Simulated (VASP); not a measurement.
Method: HSE06 screened hybrid (exact exchange on a k-mesh reduced by 3x3x1), VASP's PBE PAW potentials (set 64) (plane waves; VASP).

Input for VASP

**INCAR**
```
SYSTEM=MoTe2 monolayer
PREC=Normal; ENCUT=400; LREAL=F
LASPH=T; ISYM=3
EDIFF=1E-5; NELM=50; NELMIN=4
ALGO=Normal; LMAXMIX=4
ISMEAR=0; SIGMA=0.05
GGA=PE; LHFCALC=T; AEXX=0.25
HFSCREEN=0.2; PRECFOCK=Fast
ISIF=0
LWAVE=F; LCHARG=F; LVHAR=T
NKREDX=3; NKREDY=3
```

POSCAR:
```
MoTe2 monolayer
1
    3.5545116373     0.0000000000     0.0000000000
   -1.7772558187     3.0782970831     0.0000000000
    0.0000000000     0.0000000000    21.0637138961
Te Mo
2 1
Direct
  0.3333330000   0.6666670000   0.5858918056
  0.3333330000   0.6666670000   0.4141081944
  0.6666670000   0.3333330000   0.5000000000
```

### KPOINTS
```
Automatic mesh
0
Gamma
12 12 1
0 0 0
```

POTCAR, in this order: Te Mo_sv (PBE.64 set). Program: vasp_std. Read from the step before: WAVECAR.

The resulting files:

OSZICAR:
```
       N       E                     dE             d eps       ncg     rms          rms(c)
DAV:   1    -0.218805602592E+02   -0.21881E+02   -0.22972E+00   646   0.102E+01    0.159E+01
DAV:   2    -0.218582207969E+02    0.22339E-01   -0.24058E-01   646   0.372E+00    0.104E+01
DAV:   3    -0.218610668017E+02   -0.28460E-02   -0.11352E-02   736   0.823E-01    0.632E+00
DAV:   4    -0.218603206947E+02    0.74611E-03   -0.14201E-02   715   0.607E-01    0.381E+00
DAV:   5    -0.218601311971E+02    0.18950E-03   -0.24921E-03   670   0.399E-01    0.239E+00
DAV:   6    -0.218602367220E+02   -0.10552E-03   -0.54355E-04   778   0.119E-01    0.147E+00
DAV:   7    -0.218602022957E+02    0.34426E-04   -0.23541E-04   686   0.109E-01    0.869E-01
DAV:   8    -0.218602111604E+02   -0.88647E-05   -0.12133E-05   456   0.256E-02
   1 F= -.21860211E+02 E0= -.21860211E+02  d E =-.577943E-30
```

**OUTCAR**
```
------------------------ aborting loop because EDIFF is reached ----------------------------------------
  volume of cell :      230.48
      direct lattice vectors                 reciprocal lattice vectors
     3.554511637  0.000000000  0.000000000     0.281332600  0.162427468  0.000000000
    -1.777255819  3.078297083  0.000000000     0.000000000  0.324854935  0.000000000
     0.000000000  0.000000000 21.063713896     0.000000000  0.000000000  0.047475009
 POSITION                                       TOTAL-FORCE (eV/Angst)
 -----------------------------------------------------------------------------------
     -0.00000      2.05220     12.34106        -0.000000     -0.000000     -0.562299
     -0.00000      2.05220      8.72266        -0.000000     -0.000000      0.562299
      1.77726      1.02610     10.53186         0.000000      0.000000      0.000000
 -----------------------------------------------------------------------------------
    total drift:                               -0.002580      0.001460      0.000000
  FREE ENERGIE OF THE ION-ELECTRON SYSTEM (eV)
  ---------------------------------------------------
  free  energy   TOTEN  =       -21.8602111604 eV

  energy  without entropy=      -21.8602111604  energy(sigma->0) =      -21.86021116

  exchange ACFDT corr.  =         0.00000000  see jH, gK, PRB 81, 115126
```
(Selected blocks of OUTCAR.)

**OUTCAR**
```
 val. band max:       -1.0452939026   @ k =   0.3333   0.3333   0.0000

 cond. band min:       0.5250240821   @ k =   0.3333   0.3333   0.0000


 Fermi energy:        -0.6522892306

 k-point     1 :       0.0000    0.0000    0.0000
  band No.  band energies     occupation
      1     -65.7899      2.00000
      2     -38.5203      2.00000
      3     -38.3902      2.00000
      4     -38.3902      2.00000
      5     -14.8563      2.00000
      6     -13.8011      2.00000
      7      -6.5940      2.00000
      8      -3.0070      2.00000
      9      -2.9847      2.00000
     10      -2.9847      2.00000
     11      -2.0362      2.00000
     12      -2.0362      2.00000
     13      -1.5446      2.00000
     14       2.6223      0.00000
     15       2.6224      0.00000
     16       2.9428      0.00000
     17       2.9428      0.00000

 k-point     2 :       0.0833    0.0000    0.0000
  band No.  band energies     occupation
      1     -65.7892      2.00000
      2     -38.5159      2.00000
      3     -38.4006      2.00000
      4     -38.3967      2.00000
      5     -14.7524      2.00000
      6     -13.7298      2.00000
      7      -6.4772      2.00000
      8      -3.2144      2.00000
      9      -3.2086      2.00000
     10      -2.9080      2.00000
     11      -2.1872      2.00000
     12      -1.9563      2.00000
     13      -1.5600      2.00000
     14       2.2075      0.00000
     15       2.3477      0.00000
     16       2.7121      0.00000
     17       2.7198      0.00000

 k-point     3 :       0.1667   -0.0000    0.0000
  band No.  band energies     occupation
      1     -65.7871      2.00000
      2     -38.5114      2.00000
      3     -38.4304      2.00000
      4     -38.4045      2.00000
      5     -14.4499      2.00000
      6     -13.5234      2.00000
      7      -6.1566      2.00000
      8      -3.8328      2.00000
      9      -3.6736      2.00000
     10      -2.6445      2.00000
     11      -2.5439      2.00000
...
```

Exact exchange is summed on a reduced mesh (NKRED). Unless said otherwise, spin-orbit coupling is left out, though it shifts the bands of the heavy elements here.

The cell is a sheet with vacuum, built from MoTe2 (2H layered). The cell's shape comes from a PBE relaxation.
